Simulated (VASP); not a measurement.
```
CELL_PARAMETERS angstrom
      1.90724    -3.14069     0.00000
      1.90724     3.14069     0.00000
      0.00000     0.00000     5.75739
ATOMIC_POSITIONS crystal
  Mn 0.00000 0.00000 0.50000
  Mn 0.00000 0.00000 0.00000
  As 0.33333 0.66667 0.25000
  As 0.69326 0.35993 0.75000
```
Starting moments (μB, in the order of the record's atoms Mn Mn As As): 3.6 3.6 0.0 0.0.

Method: PBE GGA, VASP's PBE PAW potentials (set 64) (plane waves; VASP). Numerical set-up: PREC = Low, 400 eV cut-off, 9×9×5 Γ-centred mesh, first-order Methfessel-Paxton smearing of 0.10 eV, potentials Mn_pv As.

The moments were started parallel, and other spin orders were not tried in this run.

Problem. Give the force on each atom (eV/Å).

Solution. 
```csv
atom,Fx,Fy,Fz
Mn1,0.248,0.029,-0.037
Mn2,0.248,0.029,0.037
As3,0.054,-0.215,0.000
As4,-0.551,0.157,0.000
```

Problem. Give the stress tensor in GPa (positive for a compressed cell).

Solution. 
```
-5.83   0.79   0.00
 0.79  -1.64   0.00
 0.00   0.00  -7.00
```
The pressure is its mean diagonal, -4.82 GPa.

The compound is MnAs in the NiAs type structure. The cell was not relaxed at this level, atoms are displaced from their ideal sites. The run is one of a series of settings (PREC = Low against the base run), some of them coarse on purpose.
